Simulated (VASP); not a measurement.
These are PBE GGA, VASP's PBE PAW potentials (set 64) (plane waves; VASP) values and carry that method's errors.

VASP ran on this input.

### POSCAR
```
InZn35O36
1
    4.9323206973    -8.5430314063     0.0000000000
    4.9323206973     8.5430314063     0.0000000000
    0.0000000000     0.0000000000    10.5847754337
Zn O In
35 36 1
Direct
  0.2222220000   0.1111110000   0.2500000000
  0.1111110000   0.2222220000   0.0000000000
  0.2222220000   0.1111110000   0.7500000000
  0.1111110000   0.2222220000   0.5000000000
  0.2222220000   0.4444440000   0.2500000000
  0.1111110000   0.5555560000   0.0000000000
  0.2222220000   0.4444440000   0.7500000000
  0.1111110000   0.5555560000   0.5000000000
  0.2222220000   0.7777780000   0.2500000000
  0.1111110000   0.8888890000   0.0000000000
  0.2222220000   0.7777780000   0.7500000000
  0.1111110000   0.8888890000   0.5000000000
  0.5555560000   0.1111110000   0.2500000000
  0.4444440000   0.2222220000   0.0000000000
  0.5555560000   0.1111110000   0.7500000000
  0.4444440000   0.2222220000   0.5000000000
  0.5555560000   0.4444440000   0.2500000000
  0.4444440000   0.5555560000   0.0000000000
  0.5555560000   0.4444440000   0.7500000000
  0.5555560000   0.7777780000   0.2500000000
  0.4444440000   0.8888890000   0.0000000000
  0.5555560000   0.7777780000   0.7500000000
  0.4444440000   0.8888890000   0.5000000000
  0.8888890000   0.1111110000   0.2500000000
  0.7777780000   0.2222220000   0.0000000000
  0.8888890000   0.1111110000   0.7500000000
  0.7777780000   0.2222220000   0.5000000000
  0.8888890000   0.4444440000   0.2500000000
  0.7777780000   0.5555560000   0.0000000000
  0.8888890000   0.4444440000   0.7500000000
  0.7777780000   0.5555560000   0.5000000000
  0.8888890000   0.7777780000   0.2500000000
  0.7777780000   0.8888890000   0.0000000000
  0.8888890000   0.7777780000   0.7500000000
  0.7777780000   0.8888890000   0.5000000000
  0.2222220000   0.1111110000   0.4410000000
  0.1111110000   0.2222220000   0.1910000000
  0.2222220000   0.1111110000   0.9410000000
  0.1111110000   0.2222220000   0.6910000000
  0.2230370000   0.4445880000   0.4365480000
  0.1111110000   0.5555560000   0.1910000000
  0.2222220000   0.4444440000   0.9410000000
  0.1111110000   0.5555560000   0.6910000000
  0.2222220000   0.7777780000   0.4410000000
  0.1111110000   0.8888890000   0.1910000000
  0.2222220000   0.7777780000   0.9410000000
  0.1111110000   0.8888890000   0.6910000000
  0.5555560000   0.1111110000   0.4410000000
  0.4444440000   0.2222220000   0.1910000000
  0.5555560000   0.1111110000   0.9410000000
  0.4444440000   0.2222220000   0.6910000000
  0.5520270000   0.4441260000   0.4382520000
  0.4444440000   0.5555560000   0.1910000000
  0.5555560000   0.4444440000   0.9410000000
  0.4470010000   0.5578400000   0.6929260000
  0.5553270000   0.7725700000   0.4416310000
  0.4444440000   0.8888890000   0.1910000000
  0.5555560000   0.7777780000   0.9410000000
  0.4444440000   0.8888890000   0.6910000000
  0.8888890000   0.1111110000   0.4410000000
  0.7777780000   0.2222220000   0.1910000000
  0.8888890000   0.1111110000   0.9410000000
  0.7777780000   0.2222220000   0.6910000000
  0.8888890000   0.4444440000   0.4410000000
  0.7777780000   0.5555560000   0.1910000000
  0.8888890000   0.4444440000   0.9410000000
  0.7777780000   0.5555560000   0.6910000000
  0.8888890000   0.7777780000   0.4410000000
  0.7777780000   0.8888890000   0.1910000000
  0.8888890000   0.7777780000   0.9410000000
  0.7777780000   0.8888890000   0.6910000000
  0.4398020000   0.5552580000   0.4992950000
```

KPOINTS:
```
kpoints
0
gamma
  1 1 1
```

### INCAR
```
! general
SYSTEM =InZn35O36
PREC   =Normal
ENCUT  =400
LREAL  =Auto
LASPH  =.True.
ISYM   =0
NELECT =637.0

! electronic loop
EDIFF  =1E-5
NELM   =100
NELMIN =4
ALGO   =Fast
LMAXMIX=4

! smearing
ISMEAR =0
SIGMA  =0.05

! functional
GGA    =PE

! spin
ISPIN  =2
MAGMOM =72*0.0139
NUPDOWN=1

! ions
IBRION =2
NSW    =60
ISIF   =2
EDIFFG =-0.03

! output
LWAVE  =.True.
LCHARG =.False.
LORBIT =10
```

POTCAR, in this order: Zn O In (PBE.64 set). Program: vasp_gam.

The run wrote:

OSZICAR:
```
...
RMM:   2    -0.324078871649E+03   -0.26090E-02   -0.28085E-02  1536   0.267E-01    0.115E-01
RMM:   3    -0.324078959559E+03   -0.87909E-04   -0.29067E-03  1536   0.987E-02    0.556E-02
RMM:   4    -0.324078943577E+03    0.15982E-04   -0.32983E-04  1463   0.343E-02    0.307E-02
RMM:   5    -0.324078937668E+03    0.59082E-05   -0.65753E-05  1208   0.173E-02
   3 F= -.32407894E+03 E0= -.32406470E+03  d E =-.615550E+00  mag=     1.0000
       N       E                     dE             d eps       ncg     rms          rms(c)
DAV:   1    -0.324125987890E+03   -0.47044E-01   -0.56712E+01  1560   0.137E+01    0.152E+00
RMM:   2    -0.324202243623E+03   -0.76256E-01   -0.87484E-01  1536   0.178E+00    0.845E-01
RMM:   3    -0.324203739832E+03   -0.14962E-02   -0.98188E-02  1536   0.639E-01    0.416E-01
RMM:   4    -0.324202445674E+03    0.12942E-02   -0.13633E-02  1550   0.269E-01    0.237E-01
RMM:   5    -0.324202013845E+03    0.43183E-03   -0.37146E-03  1540   0.128E-01    0.731E-02
RMM:   6    -0.324202081178E+03   -0.67333E-04   -0.10228E-03  1565   0.605E-02    0.416E-02
RMM:   7    -0.324202099101E+03   -0.17923E-04   -0.23398E-04  1537   0.287E-02    0.223E-02
RMM:   8    -0.324202106388E+03   -0.72869E-05   -0.48597E-05  1135   0.127E-02
   4 F= -.32420211E+03 E0= -.32418780E+03  d E =-.123169E+00  mag=     1.0000
       N       E                     dE             d eps       ncg     rms          rms(c)
DAV:   1    -0.324202261093E+03   -0.16199E-03   -0.25267E-01  1712   0.921E-01    0.991E-02
RMM:   2    -0.324202591304E+03   -0.33021E-03   -0.38133E-03  1536   0.115E-01    0.546E-02
RMM:   3    -0.324202597254E+03   -0.59503E-05   -0.41221E-04  1515   0.402E-02    0.267E-02
RMM:   4    -0.324202591249E+03    0.60045E-05   -0.56450E-05  1180   0.154E-02
   5 F= -.32420259E+03 E0= -.32418828E+03  d E =-.123654E+00  mag=     1.0000
       N       E                     dE             d eps       ncg     rms          rms(c)
DAV:   1    -0.324203227931E+03   -0.63068E-03   -0.12103E+01  1584   0.664E+00    0.717E-01
RMM:   2    -0.324230000779E+03   -0.26773E-01   -0.29535E-01  1536   0.112E+00    0.501E-01
RMM:   3    -0.324231596700E+03   -0.15959E-02   -0.36392E-02  1536   0.414E-01    0.254E-01
RMM:   4    -0.324231357737E+03    0.23896E-03   -0.40958E-03  1563   0.151E-01    0.173E-01
RMM:   5    -0.324231181030E+03    0.17671E-03   -0.10932E-03  1534   0.789E-02    0.783E-02
RMM:   6    -0.324231212028E+03   -0.30998E-04   -0.34089E-04  1521   0.342E-02    0.392E-02
RMM:   7    -0.324231200368E+03    0.11660E-04   -0.64428E-05  1249   0.167E-02    0.204E-02
RMM:   8    -0.324231203516E+03   -0.31483E-05   -0.24274E-05  1008   0.806E-03
   6 F= -.32423120E+03 E0= -.32421686E+03  d E =-.286123E-01  mag=     1.0000
       N       E                     dE             d eps       ncg     rms          rms(c)
DAV:   1    -0.324227662496E+03    0.35379E-02   -0.33226E+00  1600   0.348E+00    0.371E-01
RMM:   2    -0.324234961514E+03   -0.72990E-02   -0.80390E-02  1536   0.581E-01    0.263E-01
RMM:   3    -0.324235393213E+03   -0.43170E-03   -0.98871E-03  1536   0.215E-01    0.133E-01
RMM:   4    -0.324235323689E+03    0.69523E-04   -0.10847E-03  1555   0.765E-02    0.919E-02
RMM:   5    -0.324235275200E+03    0.48489E-04   -0.30696E-04  1533   0.411E-02    0.398E-02
RMM:   6    -0.324235283964E+03   -0.87638E-05   -0.86939E-05  1392   0.178E-02
   7 F= -.32423528E+03 E0= -.32422092E+03  d E =-.326927E-01  mag=     1.0000
       N       E                     dE             d eps       ncg     rms          rms(c)
DAV:   1    -0.324235259782E+03    0.15418E-04   -0.29800E+00  1608   0.331E+00    0.335E-01
RMM:   2    -0.324241270609E+03   -0.60108E-02   -0.65193E-02  1536   0.514E-01    0.218E-01
RMM:   3    -0.324241586020E+03   -0.31541E-03   -0.76778E-03  1536   0.190E-01    0.110E-01
RMM:   4    -0.324241532106E+03    0.53914E-04   -0.81159E-04  1548   0.658E-02    0.743E-02
RMM:   5    -0.324241497452E+03    0.34654E-04   -0.22949E-04  1532   0.351E-02    0.283E-02
RMM:   6    -0.324241503402E+03   -0.59502E-05   -0.59337E-05  1317   0.154E-02
   8 F= -.32424150E+03 E0= -.32422714E+03  d E =-.621944E-02  mag=     1.0000
       N       E                     dE             d eps       ncg     rms          rms(c)
DAV:   1    -0.324239905063E+03    0.15924E-02   -0.12575E+00  1648   0.215E+00    0.217E-01
RMM:   2    -0.324242460983E+03   -0.25559E-02   -0.27665E-02  1536   0.334E-01    0.142E-01
RMM:   3    -0.324242589527E+03   -0.12854E-03   -0.32190E-03  1536   0.123E-01    0.721E-02
RMM:   4    -0.324242565710E+03    0.23817E-04   -0.34260E-04  1543   0.424E-02    0.486E-02
RMM:   5    -0.324242551355E+03    0.14355E-04   -0.10063E-04  1429   0.230E-02    0.179E-02
RMM:   6    -0.324242553903E+03   -0.25475E-05   -0.24901E-05   979   0.102E-02
   9 F= -.32424255E+03 E0= -.32422820E+03  d E =-.726994E-02  mag=     1.0000
       N       E                     dE             d eps       ncg     rms          rms(c)
DAV:   1    -0.324242986825E+03   -0.43547E-03   -0.20184E+00  1616   0.268E+00    0.219E-01
RMM:   2    -0.324245274196E+03   -0.22874E-02   -0.25509E-02  1536   0.332E-01    0.137E-01
RMM:   3    -0.324245376677E+03   -0.10248E-03   -0.30377E-03  1536   0.119E-01    0.717E-02
RMM:   4    -0.324245348571E+03    0.28105E-04   -0.35142E-04  1538   0.428E-02    0.435E-02
RMM:   5    -0.324245337221E+03    0.11350E-04   -0.10170E-04  1429   0.221E-02    0.136E-02
RMM:   6    -0.324245339917E+03   -0.26955E-05   -0.28077E-05  1017   0.110E-02
  10 F= -.32424534E+03 E0= -.32423099E+03  d E =-.278601E-02  mag=     1.0000
       N       E                     dE             d eps       ncg     rms          rms(c)
DAV:   1    -0.324245305961E+03    0.31260E-04   -0.74221E-02  1736   0.515E-01    0.430E-02
RMM:   2    -0.324245393834E+03   -0.87873E-04   -0.97393E-04  1536   0.644E-02    0.270E-02
RMM:   3    -0.324245398327E+03   -0.44934E-05   -0.11601E-04  1407   0.231E-02    0.144E-02
RMM:   4    -0.324245397560E+03    0.76705E-06   -0.14487E-05   910   0.869E-03
  11 F= -.32424540E+03 E0= -.32423105E+03  d E =-.284366E-02  mag=     1.0000
       N       E                     dE             d eps       ncg     rms          rms(c)
DAV:   1    -0.324244728642E+03    0.66968E-03   -0.14505E+00  1608   0.228E+00    0.191E-01
RMM:   2    -0.324246898594E+03   -0.21700E-02   -0.24218E-02  1536   0.313E-01    0.117E-01
RMM:   3    -0.324247003599E+03   -0.10501E-03   -0.29318E-03  1536   0.114E-01    0.630E-02
RMM:   4    -0.324246981350E+03    0.22250E-04   -0.31151E-04  1527   0.390E-02    0.432E-02
RMM:   5    -0.324246967234E+03    0.14116E-04   -0.97273E-05  1397   0.214E-02    0.141E-02
RMM:   6    -0.324246969398E+03   -0.21645E-05   -0.24231E-05   989   0.996E-03
  12 F= -.32424697E+03 E0= -.32423262E+03  d E =-.157184E-02  mag=     1.0000
       N       E                     dE             d eps       ncg     rms          rms(c)
DAV:   1    -0.324246860461E+03    0.10677E-03   -0.10053E-01  1680   0.600E-01    0.518E-02
RMM:   2    -0.324247018609E+03   -0.15815E-03   -0.17528E-03  1536   0.834E-02    0.324E-02
RMM:   3    -0.324247026873E+03   -0.82644E-05   -0.21198E-04  1452   0.306E-02    0.175E-02
RMM:   4    -0.324247025526E+03    0.13470E-05   -0.23367E-05   978   0.105E-02
  13 F= -.32424703E+03 E0= -.32423268E+03  d E =-.162797E-02  mag=     1.0000
       N       E                     dE             d eps       ncg     rms          rms(c)
DAV:   1    -0.324246861829E+03    0.16504E-03   -0.82762E-01  1600   0.172E+00    0.123E-01
RMM:   2    -0.324247984489E+03   -0.11227E-02   -0.12131E-02  1536   0.222E-01    0.669E-02
RMM:   3    -0.324248049631E+03   -0.65142E-04   -0.14517E-03  1536   0.809E-02    0.396E-02
RMM:   4    -0.324248042832E+03    0.67988E-05   -0.15169E-04  1436   0.273E-02    0.263E-02
RMM:   5    -0.324248037140E+03    0.56924E-05   -0.44306E-05  1154   0.148E-02
  14 F= -.32424804E+03 E0= -.32423369E+03  d E =-.101161E-02  mag=     1.0000
```

**OUTCAR**
```
------------------------ aborting loop because EDIFF is reached ----------------------------------------
  FORCE on cell =-STRESS in cart. coord.  units (eV):
  Direction    XX          YY          ZZ          XY          YZ          ZX
  --------------------------------------------------------------------------------------
  Total      -30.9363342    -30.4246434    -34.5821156     -0.0043318     -0.0085737      0.0185228
  in kB      -55.5654044    -54.6463458    -62.1136695     -0.0077805     -0.0153993      0.0332692
  external PRESSURE =     -57.4418066 kB  Pullay stress =       0.0000000 kB
  volume of cell :      892.02
      direct lattice vectors                 reciprocal lattice vectors
     4.932320697 -8.543031406  0.000000000     0.101372159 -0.058527234  0.000000000
     4.932320697  8.543031406  0.000000000     0.101372159  0.058527234  0.000000000
     0.000000000  0.000000000 10.584775434     0.000000000  0.000000000  0.094475316
  FREE ENERGIE OF THE ION-ELECTRON SYSTEM (eV)
  ---------------------------------------------------
  free  energy   TOTEN  =      -324.2480371400 eV

  energy  without entropy=     -324.2193463164  energy(sigma->0) =     -324.23369173

 total charge

# of ion       s       p       d       tot
------------------------------------------
    1        0.437   0.453   9.885  10.775
    2        0.438   0.456   9.885  10.779
    3        0.437   0.452   9.885  10.774
    4        0.440   0.457   9.888  10.785
    5        0.439   0.456   9.886  10.782
    6        0.438   0.456   9.885  10.779
    7        0.438   0.451   9.885  10.775
    8        0.440   0.457   9.888  10.784
    9        0.437   0.453   9.885  10.775
   10        0.438   0.455   9.884  10.776
   11        0.437   0.452   9.885  10.774
   12        0.437   0.450   9.885  10.772
   13        0.438   0.456   9.886  10.779
   14        0.438   0.456   9.885  10.779
   15        0.437   0.452   9.885  10.774
   16        0.440   0.457   9.888  10.785
   17        0.439   0.456   9.886  10.782
   18        0.434   0.444   9.882  10.760
   19        0.438   0.451   9.885  10.775
   20        0.439   0.457   9.886  10.782
   21        0.438   0.456   9.885  10.778
   22        0.438   0.451   9.885  10.775
   23        0.440   0.457   9.888  10.785
   24        0.438   0.456   9.886  10.779
   25        0.437   0.455   9.884  10.776
   26        0.437   0.452   9.885  10.774
   27        0.437   0.455   9.888  10.779
   28        0.438   0.456   9.886  10.779
   29        0.438   0.456   9.885  10.779
   30        0.437   0.452   9.885  10.774
   31        0.440   0.457   9.888  10.785
   32        0.437   0.454   9.885  10.775
   33        0.438   0.456   9.885  10.779
   34        0.437   0.452   9.885  10.774
   35        0.440   0.457   9.888  10.785
   36        1.571   3.454   0.000   5.024
   37        1.570   3.458   0.000   5.028
   38        1.571   3.454   0.000   5.024
   39        1.571   3.452   0.000   5.023
   40        1.579   3.440   0.000   5.019
   41        1.570   3.458   0.000   5.028
   42        1.571   3.453   0.000   5.024
   43        1.571   3.452   0.000   5.023
   44        1.571   3.453   0.000   5.024
   45        1.570   3.455   0.000   5.025
   46        1.571   3.454   0.000   5.024
   47        1.570   3.454   0.000   5.024
   48        1.570   3.464   0.000   5.034
   49        1.570   3.457   0.000   5.028
   50        1.571   3.454   0.000   5.025
   51        1.571   3.452   0.000   5.023
   52        1.579   3.441   0.000   5.019
   53        1.572   3.446   0.000   5.017
   54        1.571   3.453   0.000   5.024
   55        1.579   3.434   0.000   5.013
   56        1.579   3.440   0.000   5.019
   57        1.570   3.457   0.000   5.028
   58        1.571   3.453   0.000   5.024
   59        1.571   3.452   0.000   5.023
   60        1.570   3.464   0.000   5.033
   61        1.571   3.454   0.000   5.025
   62        1.571   3.454   0.000   5.025
   63        1.571   3.453   0.000   5.024
   64        1.570   3.464   0.000   5.033
   65        1.570   3.458   0.000   5.028
   66        1.571   3.454   0.000   5.025
   67        1.571   3.452   0.000   5.023
   68        1.571   3.454   0.000   5.024
   69        1.570   3.458   0.000   5.028
   70        1.571   3.454   0.000   5.024
   71        1.571   3.452   0.000   5.023
   72        1.033   1.424   0.500   2.957
--------------------------------------------------
tot         72.934 141.631 346.498 561.063

 magnetization (x)

# of ion       s       p       d       tot
------------------------------------------
    1       -0.001  -0.000   0.010   0.008
    2       -0.001  -0.000   0.010   0.009
    3       -0.001  -0.000   0.008   0.007
    4       -0.001  -0.000   0.005   0.004
    5       -0.001   0.000   0.008   0.007
    6       -0.001  -0.000   0.010   0.009
    7       -0.001  -0.000   0.005   0.004
    8       -0.001  -0.000   0.005   0.004
    9       -0.001  -0.000   0.010   0.009
...
```
(Selected blocks of OUTCAR.)

CONTCAR:
```
InZn35O36
   1.00000000000000
     4.9323206972999998   -8.5430314063000008    0.0000000000000000
     4.9323206972999998    8.5430314063000008    0.0000000000000000
     0.0000000000000000    0.0000000000000000   10.5847754337000008
  Zn              O               In
    35    36     1
Direct
     0.2218460067844869    0.1103410663865529    0.2504158824759058
     0.1100856917794509    0.2199637109640454    0.0002222308945297
     0.2219786982888639    0.1105194903764251    0.7508351283197922
     0.1057246273130365    0.2153022332715968    0.5015736566460095
     0.2175876598808064    0.4421292823596030    0.2429600600106995
     0.1100294453166019    0.5567975284123440    0.0002209077725566
     0.2160832700534031    0.4414336991934536    0.7561676834681005
     0.1055041096417308    0.5569177665482700    0.5015477947430235
     0.2218948531697724    0.7781375303261334    0.2504182776681532
     0.1111683684145174    0.8888998298927513    0.0009413693089725
     0.2220024854458283    0.7781299295168824    0.7508714094466213
     0.1111207740489143    0.8887731333668204    0.5008586962701590
     0.5563050677075541    0.1114880187577002    0.2495882680532211
     0.4433739047165264    0.2200878377675625    0.0003697127425766
     0.5560096327990943    0.1113609759947502    0.7509041386134983
     0.4427695420761592    0.2155432000503440    0.5016235499927731
     0.5576298765256192    0.4422021439019138    0.2434081213402780
     0.4445235996613942    0.5556360243458195    0.0021507075130058
     0.5585878554928695    0.4414809499970528    0.7559888560173557
     0.5578120120395886    0.7821273562589321    0.2435276026095463
     0.4434049569203621    0.8899342536511309    0.0004638170334937
     0.5586872063915354    0.7838531031884338    0.7559537536909483
     0.4429573305486238    0.8938554500774586    0.5016362488737602
     0.8885047460020196    0.1114037759753746    0.2496234276066954
     0.7778096100765117    0.2222486933610742    0.0003217161236749
     0.8887821423532211    0.1113714145533358    0.7508630123861035
     0.7777143963560345    0.2221074609846342    0.5013349312054322
     0.8884644809116877    0.4437964689799793    0.2495835415951127
     0.7799079127556661    0.5566693652300659    0.0004155366785136
     0.8886840057396161    0.4441019361032037    0.7507892282000856
     0.7836519952435350    0.5569594312550863    0.5015955134379363
     0.8897155356929898    0.7781654029474373    0.2504196597750094
     0.7799570620778203    0.8899244962556282    0.0004360679288119
     0.8896320857741904    0.7781231356795570    0.7509698528675598
     0.7840865728721450    0.8934299465330474    0.5017407515576083
     0.2223145245766225    0.1114306437965588    0.4401299848142010
     0.1102404986745228    0.2203031985991785    0.1894983579976766
     0.2220160294351566    0.1105317853040411    0.9399226149114889
     0.1116377997121157    0.2227304319312602    0.6903137478718540
     0.2103677817304496    0.4384906081360286    0.4358548206414247
     0.1102417990615272    0.5566049699152148    0.1894879632604877
     0.2218398811961220    0.4442661187355296    0.9440071699464611
     0.1115626622471731    0.5556506503300074    0.6903104220513778
     0.2225017419511278    0.7774187221353367    0.4401219713090220
     0.1111538522513676    0.8888733423724196    0.1901486537226557
     0.2220915594419577    0.7781383013101120    0.9399601603305644
     0.1111712434255474    0.8888946488778768    0.6899363071845579
     0.5569112334171262    0.1117363444561366    0.4388300340588497
     0.4434166713858722    0.2204568730532774    0.1896369062292308
     0.5559541254992602    0.1112842270926262    0.9399163136683232
     0.4445197558325806    0.2226988748717307    0.6903656855441053
     0.5604451711745707    0.4388375784236596    0.4361535706031994
     0.4443099417946142    0.5555292251093905    0.1951888771006197
     0.5557713166766759    0.4442694508694195    0.9438605473844019
     0.4443086465331935    0.5555566574768019    0.6993087417184944
     0.5608828004805552    0.7884087474501084    0.4362946383689822
     0.4435487876282359    0.8895959995395194    0.1897497137544709
     0.5558517776888497    0.7782333369869184    0.9438154174778397
     0.4445477216119714    0.8885413599888268    0.6903896021282027
     0.8877881892926112    0.1113515683028150    0.4388607061157466
     0.7778178050822074    0.2222536889397287    0.1893510352830212
     0.8886984066301795    0.1112739661826105    0.9398628596542878
     0.7778240729066480    0.2222538471248560    0.6904436044435609
     0.8876025898105986    0.4428887890149634    0.4388212935712664
     0.7793816293637944    0.5565750831684950    0.1896810119360072
     0.8886592583447186    0.4440699430729144    0.9398100579261057
     0.7773356973842629    0.5556520350268258    0.6903622732691657
     0.8884579669491898    0.7774431683835920    0.4401151401995849
     0.7794936976375618    0.8895907409222252    0.1896959497680066
     0.8894851799365713    0.7780520298812760    0.9400588949350009
     0.7775120929785228    0.8885121945938971    0.6904733986408087
     0.4433105693837592    0.5549888061594249    0.4991724393114992
```

At this cut-off the stress carries a Pulay error, which pulls relaxed volumes low. The cell is charged, with a uniform compensating background, so the printed pressure also depends on the zero of the potential and isn't a physical pressure of the defect. The supercell is sampled at Γ alone, which is coarse: total energies, pressure and levels can be off, energies of defects by several tenths of an eV.

The cell is a supercell with a defect, built from ZnO (wurtzite): In_Zn, charge +2. Indium on zinc is a single donor, closed-shell at +1. The further electron taken out here leaves a hole in the valence band: its spin is spread thinly over the oxygens, with none on In, so this isn't a localised +2 state of the defect.
